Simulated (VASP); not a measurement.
Input for VASP

File KPOINTS:
```
Automatic mesh
0
Monkhorst-Pack
10 9 5
0 0 0
```

POSCAR:
```
Sn
1
   -2.9733000000     2.9733000000     1.6218000000
    2.9733000000    -2.9733000000     1.6218000000
    2.9733000000     2.9733000000    -1.6218000000
Sn
2
Direct
  0.2500000000   0.7500000000   0.5000000000
  0.0000000000   0.0000000000   0.0000000000
```

**INCAR**
```
SYSTEM = Sn
PREC = Accurate
ENCUT = 400
EDIFF = 1E-6
NELM = 100
ALGO = Normal
LREAL = .FALSE.
LASPH = .TRUE.
ISMEAR = 1
SIGMA = 0.1
GGA = PE
LMAXMIX = 4
LWAVE = .FALSE.
LCHARG = .FALSE.
ISIF = 2
```

POTCAR, in this order: Sn_d (PBE.64 set). Program: vasp_std.

Question: One choice in this input is risky. Which, and does it do harm here?

Answer: The risk: the mesh has unequal divisions along equivalent axes and breaks the lattice's symmetry. Here it does some harm. VASP only warns that the reciprocal lattice and the k-lattice belong to different lattice classes, and goes on: the run (PBE GGA, plane waves, VASP's PBE PAW potentials (set 64)) converges, but to -7.6040 eV per cell, against -7.6094 eV on a Gamma-centred 10×10×10 mesh. The pressure hardly moves (-0.48 against -0.49 GPa), but its component along the tetragonal c axis does: -0.76 against -1.08 GPa. The uneven mesh is also coarser, with only 5 divisions along the third axis, so these differences can't be put down to the broken symmetry alone.
OSZICAR:
```
       N       E                     dE             d eps       ncg     rms          rms(c)
DAV:   1     0.186842623957E+03    0.18684E+03   -0.13171E+04  8116   0.205E+03
DAV:   2     0.896925862470E+01   -0.17787E+03   -0.17586E+03  8126   0.404E+02
DAV:   3    -0.713546674904E+01   -0.16105E+02   -0.15923E+02  9320   0.131E+02
DAV:   4    -0.760247039389E+01   -0.46700E+00   -0.46606E+00  9144   0.247E+01
DAV:   5    -0.762006933602E+01   -0.17599E-01   -0.17598E-01 10894   0.430E+00    0.215E+00
DAV:   6    -0.760669037756E+01    0.13379E-01   -0.32800E-02 10446   0.277E+00    0.121E+00
DAV:   7    -0.760410161034E+01    0.25888E-02   -0.20510E-02 10466   0.212E+00    0.159E-01
DAV:   8    -0.760408055357E+01    0.21057E-04   -0.18854E-03  9240   0.646E-01    0.342E-02
DAV:   9    -0.760409019188E+01   -0.96383E-05   -0.54864E-05 10286   0.768E-02    0.124E-02
DAV:  10    -0.760408897186E+01    0.12200E-05   -0.63947E-06  8946   0.362E-02    0.196E-03
DAV:  11    -0.760408899798E+01   -0.26115E-07   -0.24846E-07  4296   0.728E-03
   1 F= -.76040890E+01 E0= -.76040369E+01  d E =-.156268E-03
```

The crystal is elemental Sn in the beta structure. The cell was not relaxed at this level.
